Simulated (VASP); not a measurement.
Input:

```yaml
crystal:
  lattice:
    - [-1.78961, 1.78961, 1.78961]
    - [1.78961, -1.78961, 1.78961]
    - [1.78961, 1.78961, -1.78961]
  atoms:
    - { symbol: Zr, position: [0.00000, 0.00000, 0.00000] }
```

Computed with r2SCAN meta-GGA, VASP's PBE PAW potentials (set 64) (plane waves; VASP 6.6.1). Run with 400 eV cut-off, 16×16×16 Γ-centred mesh, tetrahedra with Blöchl corrections, potentials Zr_sv.

The job: Zr (relaxed from the bcc structure, space group Im-3m), 1 atom, r2SCAN, static run, 400 eV, 16×16×16 Γ-centred mesh. Roughly how much core time does it take on a busy server core?

About 2 core-minutes (one run on a shared machine, a rough figure). It had 145 irreducible k-points, 10 bands, up to 429 plane waves and 26 electronic steps.

The structure was generated: Zr was put into the bcc type (Im-3m), which need not be its known phase. It was relaxed first.
